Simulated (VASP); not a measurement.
Calculation: vdW-DF2, VASP's PBE PAW potentials (set 64) (plane waves; VASP 6.6.1).

Input for VASP

### INCAR
```
! general
SYSTEM   = SrVO3
PREC     = Accurate
ENCUT    = 520
LREAL    = .FALSE.
LASPH    = .TRUE.
ICHARG   = 11

! electronic loop
EDIFF    = 1E-7   ! SCF stop (eV)
NELM     = 100   ! most electronic steps
ALGO     = Normal
LMAXMIX  = 4   ! l cut-off of mixed one-centre charges

! smearing
ISMEAR   = 0   ! Gaussian
SIGMA    = 0.05   ! width (eV)

! functional
GGA      = ML
LUSE_VDW = .TRUE.
AGGAC    = 0.0
ZAB_VDW  = -1.8867

! output
LWAVE    = .FALSE.
LCHARG   = .FALSE.
LORBIT   = 11   ! lm-projected
```

POSCAR:
```
SrVO3
1
    3.9239004457     0.0000000000     0.0000000000
    0.0000000000     3.9239004457     0.0000000000
    0.0000000000     0.0000000000     3.9239004457
Sr V O
1 1 3
Direct
  0.0000000000   0.0000000000   0.0000000000
  0.5000000000   0.5000000000   0.5000000000
  0.5000000000   0.0000000000   0.5000000000
  0.0000000000   0.5000000000   0.5000000000
  0.5000000000   0.5000000000   0.0000000000
```

File KPOINTS:
```
k-points along high-symmetry lines
15
Line-mode
Reciprocal
  0.000000   0.000000   0.000000 ! GAMMA
  0.000000   0.500000   0.000000 ! X

  0.000000   0.500000   0.000000 ! X
  0.500000   0.500000   0.000000 ! M

  0.500000   0.500000   0.000000 ! M
  0.000000   0.000000   0.000000 ! GAMMA

  0.000000   0.000000   0.000000 ! GAMMA
  0.500000   0.500000   0.500000 ! R

  0.500000   0.500000   0.500000 ! R
  0.000000   0.500000   0.000000 ! X

  0.500000   0.500000   0.500000 ! R
  0.500000   0.500000   0.000000 ! M
```

POTCAR, in this order: Sr_sv V_sv O (PBE.64 set). Program: vasp_std. Read from the step before: CHGCAR.

The resulting files:

### OSZICAR
```
       N       E                     dE             d eps       ncg     rms          rms(c)
DAV:   1     0.416882187951E+03    0.41688E+03   -0.24697E+04  4360   0.178E+03
DAV:   2     0.315347192563E-01   -0.41685E+03   -0.41219E+03  5192   0.473E+02
DAV:   3    -0.272216566890E+02   -0.27253E+02   -0.26579E+02  5208   0.119E+02
DAV:   4    -0.280778381415E+02   -0.85618E+00   -0.85586E+00  6528   0.190E+01
DAV:   5    -0.280943750544E+02   -0.16537E-01   -0.16536E-01  5416   0.207E+00
DAV:   6    -0.280949224698E+02   -0.54742E-03   -0.54741E-03  6096   0.274E-01
DAV:   7    -0.280949301014E+02   -0.76316E-05   -0.76324E-05  5696   0.293E-02
DAV:   8    -0.280949302024E+02   -0.10100E-06   -0.10097E-06  5000   0.360E-03
DAV:   9    -0.280949302067E+02   -0.42946E-08   -0.37434E-08  2968   0.711E-04
   1 F= -.28094930E+02 E0= -.28093811E+02  d E =-.223815E-02
```

**OUTCAR**
```
 val. band max:        4.9294311488   @ k =   0.0714   0.0714   0.0714

 cond. band min:       4.9500333933   @ k =   0.0000   0.1071   0.0000



 k-point     1 :       0.0000    0.0000    0.0000
  band No.  band energies     occupation
      1     -60.5137      2.00000
      2     -34.2765      2.00000
      3     -34.2765      2.00000
      4     -34.2765      2.00000
      5     -29.2620      2.00000
      6     -13.6896      2.00000
      7     -12.6057      2.00000
      8     -12.6057      2.00000
      9     -11.1491      2.00000
     10     -11.1491      2.00000
     11     -11.1491      2.00000
     12       0.7068      2.00000
     13       0.7068      2.00000
     14       0.7068      2.00000
     15       2.5663      2.00000
     16       2.5663      2.00000
     17       2.5663      2.00000
     18       3.2630      2.00000
     19       3.2630      2.00000
     20       3.2630      2.00000
     21       4.6919      2.00000
     22       4.6919      2.00000
     23       4.6919      2.00000
     24       6.6214      0.00000

 k-point     2 :       0.0000    0.0357    0.0000
  band No.  band energies     occupation
      1     -60.5137      2.00000
      2     -34.2768      2.00000
      3     -34.2765      2.00000
      4     -34.2765      2.00000
      5     -29.2617      2.00000
      6     -13.6897      2.00000
      7     -12.6095      2.00000
      8     -12.6051      2.00000
      9     -11.1485      2.00000
     10     -11.1485      2.00000
     11     -11.1395      2.00000
     12       0.6897      2.00000
     13       0.7065      2.00000
     14       0.7065      2.00000
     15       2.5471      2.00000
     16       2.5471      2.00000
     17       2.5552      2.00000
     18       3.2194      2.00000
     19       3.2502      2.00000
     20       3.2502      2.00000
     21       4.6930      2.00000
     22       4.7245      2.00000
     23       4.7245      2.00000
     24       6.6216      0.00000

...
```

The density is held fixed in this step, so its total energy and stress have no physical meaning. The occupations and the two band edges rest on a Fermi level found from the k-points on these lines alone, which can lie well off that of a full mesh. The small step between the edges is only the spacing of sampled levels in a metal, not a gap.

The compound is SrVO3 in the cubic perovskite structure. It was relaxed first, which changed the volume by +7 %. The run is not spin-polarised, so no magnetic state was tried. The electron count is odd and the run is not spin-polarised, which forces a metal.
